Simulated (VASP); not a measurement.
# LuSb (CsCl type) (Pm-3m) in VASP: a series of runs

Runs on LuSb (CsCl type). Level: PBEsol. Tasks: single point.

Everything below comes from runs of VASP 6.6.1. Logs are shortened: lines on timing, memory, paths and dates and some standing lists are left out, and cuts for length are marked.

## Step 1: The cell of the first run

The structure is cubic, space group Pm-3m (No. 221). The conventional cell has a = 3.187 Å, b = 3.187 Å, c = 3.187 Å, α = 90.00°, β = 90.00°, γ = 90.00°. Within 3.6 Å of Lu (site symmetry m-3m) lie 8 Sb at 2.76 Å and 6 Lu at 3.19 Å. Sb (site symmetry m-3m) has 8 Lu at 2.76 Å and 6 Sb at 3.19 Å within 3.6 Å.

## Step 2: Single point, PBEsol (volume scaled by 0.65)

Input file INCAR:

```
ALGO = Normal
EDIFF = 1E-6
ENCUT = 520
GGA = PS
ISIF = 2
ISMEAR = -1
LASPH = T
LCHARG = F
LREAL = F
LWAVE = F
NBANDS = 22
NELM = 100
PREC = Accurate
SIGMA = 0.05
```

Input file KPOINTS:

```
k-points
0
Gamma
  11 11 11
```

Input file POSCAR:

```
LuSb
1.0
    3.1865982036      0.0000000000      0.0000000000
    0.0000000000      3.1865982036      0.0000000000
    0.0000000000      0.0000000000      3.1865982036
Lu Sb
1 1
Direct
    0.0000000000      0.0000000000      0.0000000000
    0.5000000000      0.5000000000      0.5000000000
```

Potentials or basis: VASP PAW PBE potentials, release 64 (Lu, Sb).

Started as:

```console
cat potpaw_PBE.64/Lu/POTCAR potpaw_PBE.64/Sb/POTCAR > POTCAR
mpirun -np 1 vasp_std > vasp.out
```

OUTCAR:

```text
EDIFF = 1E-6
   ENCUT = 520
   GGA = PS
   ISIF = 2
   ISMEAR = -1
   LASPH = T
   LREAL = F
   NELM = 100
   PREC = Accurate

 ion  position               nearest neighbor table
   1  0.000  0.000  0.000-   2 2.76   2 2.76   2 2.76   2 2.76   2 2.76   2 2.76   2 2.76   2 2.76

   2  0.500  0.500  0.500-   1 2.76   1 2.76   1 2.76   1 2.76   1 2.76   1 2.76   1 2.76   1 2.76

  LATTYP: Found a simple cubic cell.
 ALAT       =     3.1865982036

  Lattice vectors:

 A1 = (   3.1865982036,   0.0000000000,   0.0000000000)
 A2 = (   0.0000000000,   3.1865982036,   0.0000000000)
 A3 = (   0.0000000000,   0.0000000000,   3.1865982036)

Analysis of symmetry for initial positions (statically):
=====================================================================
 Subroutine PRICEL returns:
 Original cell was already a primitive cell.

 Routine SETGRP: Setting up the symmetry group for a
 simple cubic supercell.

 Subroutine GETGRP returns: Found 48 space group operations
 (whereof 48 operations were pure point group operations)
 out of a pool of 48 trial point group operations.

The static configuration has the point symmetry O_h .

Analysis of symmetry for dynamics (positions and initial velocities):
=====================================================================
 Subroutine PRICEL returns:
 Original cell was already a primitive cell.

 Routine SETGRP: Setting up the symmetry group for a
 simple cubic supercell.

 Subroutine GETGRP returns: Found 48 space group operations
 (whereof 48 operations were pure point group operations)
 out of a pool of 48 trial point group operations.

The dynamic configuration has the point symmetry O_h .

 Subroutine INISYM returns: Found 48 space group operations
 (whereof 48 operations are pure point group operations),
 and found     1 'primitive' translations

----------------------------------------------------------------------------------------

                                     Primitive cell

  volume of cell :      32.3580

  direct lattice vectors                    reciprocal lattice vectors
     3.186598204  0.000000000  0.000000000     0.313814273  0.000000000  0.000000000
     0.000000000  3.186598204  0.000000000     0.000000000  0.313814273  0.000000000
     0.000000000  0.000000000  3.186598204     0.000000000  0.000000000  0.313814273

  length of vectors
     3.186598204  3.186598204  3.186598204     0.313814273  0.313814273  0.313814273

  position of ions in fractional coordinates (direct lattice)
     0.000000000  0.000000000  0.000000000
     0.500000000  0.500000000  0.500000000

  ion indices of the primitive-cell ions
   primitive index   ion index
                 1           1
                 2           2

----------------------------------------------------------------------------------------

 KPOINTS: k-points

Automatic generation of k-mesh.
 Grid dimensions read from file:
 generate k-points for:   11   11   11

 Generating k-lattice:

  Cartesian coordinates                     Fractional coordinates (reciprocal lattice)
     0.028528570  0.000000000  0.000000000     0.090909091  0.000000000  0.000000000
     0.000000000  0.028528570  0.000000000     0.000000000  0.090909091  0.000000000
     0.000000000  0.000000000  0.028528570     0.000000000  0.000000000  0.090909091

  Length of vectors
     0.028528570  0.028528570  0.028528570

  Shift w.r.t. Gamma in fractional coordinates (k-lattice)
     0.000000000  0.000000000  0.000000000

 Subroutine IBZKPT returns following result:
 ===========================================

 Found     56 irreducible k-points:

 Following reciprocal coordinates:
            Coordinates               Weight
  0.000000  0.000000  0.000000      1.000000
  0.090909  0.000000  0.000000      6.000000
  0.181818  0.000000  0.000000      6.000000
  0.272727  0.000000  0.000000      6.000000
  0.363636  0.000000  0.000000      6.000000
  0.454545  0.000000  0.000000      6.000000
[... 16 lines left out ...]
  0.181818  0.090909  0.090909     24.000000
  0.272727  0.090909  0.090909     24.000000
 [... further k-points ...]
   k-points           NKPTS =     56   k-points in BZ     NKDIM =     56   number of bands    NBANDS=     22
   number of dos      NEDOS =    301   number of ions     NIONS =      2
   total plane-waves  NPLWV =  13824
   dimension x,y,z NGX =    24 NGY =   24 NGZ =   24
   dimension x,y,z NGXF=    48 NGYF=   48 NGZF=   48
   ions per type =               1   1
   NGX,Y,Z   is equivalent  to a cutoff of  12.52, 12.52, 12.52 a.u.
   NGXF,Y,Z  is equivalent  to a cutoff of  25.04, 25.04, 25.04 a.u.
 SYSTEM =  unknown system
   PREC   = accura    normal or accurate (medium, high low for compatibility)
   ISTART =      0    job   : 0-new  1-cont  2-samecut
   ICHARG =      2    charge: 1-file 2-atom 10-const
   ISPIN  =      1    spin polarized calculation?
   LNONCOLLINEAR =      F non collinear calculations
   LSORBIT =      F    spin-orbit coupling
   LASPH  =      T    aspherical Exc in radial PAW
   ENCUT  =  520.0 eV  38.22 Ry    6.18 a.u.   5.92  5.92  5.92*2*pi/ulx,y,z
   NELM   =    100;   NELMIN=  2; NELMDL= -5     # of ELM steps
   EDIFF  = 0.1E-05   stopping-criterion for ELM
   LREAL  =      F    real-space projection
   EDIFFG = 0.1E-04   stopping-criterion for IOM
   NSW    =      0    number of steps for IOM
   IBRION =     -1    ionic relax: 0-MD 1-quasi-New 2-CG
   NFREE  =      0    steps in history (QN), initial steepest desc. (CG)
   ISIF   =      2    stress and relaxation
   ISYM   =      2    0-nonsym 1-usesym 2-fastsym
   POTIM  = 0.5000    time-step for ionic-motion
   TEBEG  =    0.0;   TEEND  =   0.0 temperature during run
   PSTRESS=    0.0 pullay stress
   NELECT =      30.0000    total number of electrons
   NUPDOWN=      -1.0000    fix difference up-down
   EMIN   =  10.00;   EMAX   =-10.00  energy-range for DOS
   EFERMI =   0.00;   METHOD = LEGACY
   ISMEAR =    -1;   SIGMA  =   0.05  broadening in eV -4-tet -1-fermi 0-gaus
   EFERMI_NEDOS =   21; number of points for ismear=-14 and -15
   IALGO  =     38    algorithm
   IMIX   =      4    mixing-type and parameters
     AMIX     =   0.40;   BMIX     =  1.00
     AMIX_MAG =   1.60;   BMIX_MAG =  1.00
  volume/ion in A,a.u.               =      16.18       109.18
  Fermi-wavevector in a.u.,A,eV,Ry     =   1.596325  3.016617 34.671087  2.548253
  Thomas-Fermi vector in A             =   2.694105
   LORBIT       =      0    0 simple, 1 ext, 2 COOP (PROOUT), +10 PAW based schemes
   GGA     = PS    functional components
   LHFCALC =     F    Hartree Fock is set to
   AEXX    =    0.0000 exact exchange contribution
   IVDW    =     0    specifies the selected vdW correction
   LEPSILON=     F    determine dielectric tensor
   LRPA    =     F    only Hartree local field effects (RPA)
 non-spin polarized calculation
  energy-cutoff  :      520.00
  volume of cell :       32.36
 maximum number of plane-waves:       895
 NGX is ok and might be reduce to    24
   NGX = 11   NGY = 11   NGZ = 11

 number of electron      29.9999995 magnetization

 Free energy of the ion-electron system (eV)
  ---------------------------------------------------
  ext. energy  EPLUGINS =         0.00000000
  ---------------------------------------------------
  free energy    TOTEN  =        -8.12830542 eV

  energy without entropy =       -8.10954285  energy(sigma->0) =       -8.11892413

 E-fermi :  10.4336     XC(G=0): -13.3890

 val. band max:       10.4081100594   @ k =   0.4545   0.1818   0.1818
 cond. band min:      10.4393385467   @ k =   0.4545   0.2727   0.0909
 fundamental gap:      0.0312284873
 Fermi energy:        10.4336364558

 k-point     1 :       0.0000    0.0000    0.0000
  band No.  band energies     occupation
      1     -44.9665      2.00000
      2     -15.6267      2.00000
      3     -15.6267      2.00000
      4     -15.6267      2.00000
      5      -3.5339      2.00000
      6       5.9092      2.00000
[... 14 lines left out ...]
     21      19.2428      0.00000
     22      22.3716      0.00000

 k-point     2 :       0.0909    0.0000    0.0000
  band No.  band energies     occupation
      1     -44.9637      2.00000
      2     -15.6978      2.00000
      3     -15.6184      2.00000
      4     -15.6184      2.00000
      5      -3.3504      2.00000
      6       5.8923      2.00000
[... 14 lines left out ...]
     21      19.8283      0.00000
     22      21.1371      0.00000

 k-point     3 :       0.1818    0.0000    0.0000
  band No.  band energies     occupation
      1     -44.9561      2.00000
      2     -15.8830      2.00000
      3     -15.5962      2.00000
      4     -15.5962      2.00000
      5      -2.8246      2.00000
      6       5.8280      2.00000
[... 14 lines left out ...]
     21      19.4916      0.00000
     22      20.7177      0.00000

 k-point     4 :       0.2727    0.0000    0.0000
  band No.  band energies     occupation
      1     -44.9462      2.00000
      2     -16.1140      2.00000
      3     -15.5669      2.00000
      4     -15.5669      2.00000
      5      -2.0167      2.00000
      6       5.3870      2.00000
[... 14 lines left out ...]
     21      18.0742      0.00000
     22      21.1122      0.00000

 k-point     5 :       0.3636    0.0000    0.0000
  band No.  band energies     occupation
      1     -44.9370      2.00000
      2     -16.3161      2.00000
      3     -15.5399      2.00000
      4     -15.5399      2.00000
      5      -1.0120      2.00000
      6       3.9515      2.00000
[... 417 lines left out ...]
 k-point    22 :       0.0909    0.0909    0.0909
  band No.  band energies     occupation
      1     -44.9581      2.00000
      2     -15.7017      2.00000
      3     -15.6696      2.00000
      4     -15.6696      2.00000
      5      -2.9995      2.00000
      6       5.8869      2.00000
[... 14 lines left out ...]
     21      21.3199      0.00000
     22      21.3758      0.00000

 k-point    23 :       0.1818    0.0909    0.0909
  band No.  band energies     occupation
      1     -44.9505      2.00000
      2     -15.8651      2.00000
      3     -15.6647      2.00000
      4     -15.6464      2.00000
      5      -2.5057      2.00000
      6       5.8290      2.00000
[... 14 lines left out ...]
     21      20.0957      0.00000
     22      21.8110      0.00000

 k-point    24 :       0.2727    0.0909    0.0909
  band No.  band energies     occupation
      1     -44.9405      2.00000
      2     -16.0907      2.00000
      3     -15.6358      2.00000
      4     -15.6158      2.00000
      5      -1.7528      2.00000
      6       5.4624      2.00000
[... 14 lines left out ...]
     21      18.8455      0.00000
     22      21.8781      0.00000

 [... further k-points ...]
[... 5 lines left out ...]
  --------------------------------------------------------------------------------------
  -------------------------------------------------------------------------------------
  Total       14.5196349     14.5196349     14.5196349      0.0000000     -0.0000000      0.0000000
  in kB      718.9262772    718.9262772    718.9262772      0.0000000     -0.0000000      0.0000000
  external PRESSURE =     718.9262772 kB  Pullay stress =       0.0000000 kB

 VOLUME and BASIS-vectors are now :
 -----------------------------------------------------------------------------
  energy-cutoff  :      520.00
  volume of cell :       32.36
      direct lattice vectors                 reciprocal lattice vectors
     3.186598204  0.000000000  0.000000000     0.313814273  0.000000000  0.000000000
     0.000000000  3.186598204  0.000000000     0.000000000  0.313814273  0.000000000
     0.000000000  0.000000000  3.186598204     0.000000000  0.000000000  0.313814273

 POSITION                                       TOTAL-FORCE (eV/Angst)
 -----------------------------------------------------------------------------------
      0.00000      0.00000      0.00000         0.000000      0.000000      0.000000
      1.59330      1.59330      1.59330         0.000000      0.000000      0.000000
 -----------------------------------------------------------------------------------
    total drift:                                0.000000      0.000000      0.000000

  FREE ENERGIE OF THE ION-ELECTRON SYSTEM (eV)
  ---------------------------------------------------
  free  energy   TOTEN  =        -8.1283054183 eV

  energy  without entropy=       -8.1095428487  energy(sigma->0) =       -8.11892413
```

Run time: 21 s. Hardware: 1 thread of Intel Xeon Platinum 8259CL at 2.50GHz (Skylake/Cascade Lake), shared host; peak memory 0.17 GiB.

Results:

```yaml
Free_energy: -8.1283 eV
Pressure: 71.9 GPa
Band_gap_on_the_k_mesh: zero (band 15 reaches 12.28 eV, above the bottom of band 16 at 9.69 eV)
```

Caveat: the PAW data sets were made with another functional, which shifts forces and pressure a little; spin-orbit coupling is left out, which moves the levels of the heavy elements.

## Step 3: Single point, PBEsol (volume scaled by 0.65)

Input file INCAR:

```
SYSTEM = LuSb
PREC = Accurate ; ENCUT = 520
EDIFF = 1E-6 ; ISMEAR = -1
SIGMA = 0.05 ; LREAL = .False.
LASPH = .True. ; NELM = 60
ALGO = Normal ; ISIF = 2
LWAVE = .False. ; LCHARG = .False.
GGA = PS ; NBANDS = 22
```

Input file KPOINTS:

```
Automatic mesh
0
Gamma
  11 11 11
  0 0 0
```

POSCAR is that of step 2.

Potentials or basis: VASP PAW PBE potentials, release 64 (Lu, Sb).

Started as:

```console
cat potpaw_PBE.64/Lu/POTCAR potpaw_PBE.64/Sb/POTCAR > POTCAR
mpirun -np 1 vasp_std > vasp.out
```

Wall time 21 s (1 thread of Intel Xeon Platinum 8259CL at 2.50GHz (Skylake/Cascade Lake), shared host); peak memory 0.18 GiB.

The run converged. Its results:

* Free energy: -8.1283 eV
* Pressure: 71.9 GPa
* Band gap on the k mesh: zero (band 15 reaches 12.28 eV, above the bottom of band 16 at 9.69 eV)

Levels at points of the mesh, in eV from the Fermi level:
```
           k point  band 13  band 14  band 15  band 16  band 17  band 18
(0.00, 0.00, 0.00)    -1.77    -1.77     1.85     1.85     1.85     5.40
```

Caveat: the PAW data sets were made with another functional, which shifts forces and pressure a little; spin-orbit coupling is left out, which moves the levels of the heavy elements.

## Step 4: Single point, PBEsol (volume scaled by 0.75)

Input file INCAR:

```
SYSTEM = LuSb
PREC = Accurate
ENCUT = 520
EDIFF = 1E-6
ISMEAR = -1
SIGMA = 0.05
LREAL = .FALSE.
LASPH = .TRUE.
NELM = 60
ALGO = Normal
ISIF = 2
LWAVE = .FALSE.
LCHARG = .TRUE.
GGA = PS
LELF = .TRUE.
LVHAR = .TRUE.
NBANDS = 22
```

Input file KPOINTS:

```
regular mesh
0
G
  11 11 11
  0 0 0
```

Input file POSCAR:

```
LuSb
1.0
    3.3422834302      0.0000000000      0.0000000000
    0.0000000000      3.3422834302      0.0000000000
    0.0000000000      0.0000000000      3.3422834302
Lu Sb
1 1
Direct
    0.0000000000      0.0000000000      0.0000000000
    0.5000000000      0.5000000000      0.5000000000
```

Started as:

```console
cat potpaw_PBE.64/Lu/POTCAR potpaw_PBE.64/Sb/POTCAR > POTCAR
mpirun -np 1 vasp_std > vasp.out
```

Run time: 36 s. Hardware: 1 thread of Intel Xeon Platinum 8259CL at 2.50GHz (Skylake/Cascade Lake), shared host; peak memory 0.2 GiB.

The run converged. Its results:

```
Free energy            : -9.7685 eV
Pressure               : 36.5 GPa
Band gap on the k mesh : zero (band 15 reaches 10.10 eV, above the bottom of band 16 at 8.32 eV)
```

Levels at points of the mesh, in eV from the Fermi level:
```tsv
k point	band 12	band 13	band 14	band 15	band 16	band 17	band 18	band 19
(0.00, 0.00, 0.00)	-4.66	-1.36	-1.36	1.22	1.22	1.22	4.81	4.81
```

Caveat: the PAW data sets were made with another functional, which shifts forces and pressure a little; spin-orbit coupling is left out, which moves the levels of the heavy elements.

## Step 5: Single point, PBEsol (volume scaled by 0.85)

INCAR: that of step 4 with these lines changed.

```diff
@@ -12,6 +12,4 @@
 LWAVE = .FALSE.
-LCHARG = .TRUE.
+LCHARG = .FALSE.
 GGA = PS
-LELF = .TRUE.
-LVHAR = .TRUE.
 NBANDS = 22
```

Input file KPOINTS:

```
Automatic mesh
0
G
  11 11 11
  0 0 0
```

Input file POSCAR:

```
LuSb
1.0
    3.4846767414      0.0000000000      0.0000000000
    0.0000000000      3.4846767414      0.0000000000
    0.0000000000      0.0000000000      3.4846767414
Lu Sb
1 1
Direct
    0.0000000000      0.0000000000      0.0000000000
    0.5000000000      0.5000000000      0.5000000000
```

Started as:

```console
cat potpaw_PBE.64/Lu/POTCAR potpaw_PBE.64/Sb/POTCAR > POTCAR
mpirun -np 1 vasp_std > vasp.out
```

It took 39 s on 1 thread of Intel Xeon Platinum 8259CL at 2.50GHz (Skylake/Cascade Lake), shared host; peak memory 0.2 GiB.

It converged, with:

* Free energy: -10.5689 eV
* Pressure: 16.4 GPa
* Band gap on the k mesh: zero (band 15 reaches 8.46 eV, above the bottom of band 16 at 7.35 eV)

Levels at points of the mesh, in eV from the Fermi level:
| k point | band 13 | band 14 | band 15 | band 16 | band 17 | band 18 |
| --- | --- | --- | --- | --- | --- | --- |
| (0.00, 0.00, 0.00) | -1.06 | -1.06 | 0.79 | 0.79 | 0.79 | 4.30 |

Caveat: the PAW data sets were made with another functional, which shifts forces and pressure a little; spin-orbit coupling is left out, which moves the levels of the heavy elements.

## Step 6: Summary

```csv
cell,gap on the mesh (eV),pressure (GPa)
"a = 3.187 Å, 2 atoms",none,71.9
"a = 3.342 Å, 2 atoms",none,36.5
"a = 3.485 Å, 2 atoms",none,16.4
```

Alike in all rows: task single point; level PBEsol; potentials or basis VASP PAW PBE potentials, release 64 (Lu, Sb); no spin polarisation; k mesh 11 × 11 × 11; cutoff (eV) 520; smearing fermi-dirac 0.05 eV.

Caveats: the PAW data sets were made with another functional, which shifts forces and pressure a little; spin-orbit coupling is left out, which moves the levels of the heavy elements.

Total energies depend on the potentials used, so only differences within one code and one set of settings carry meaning.
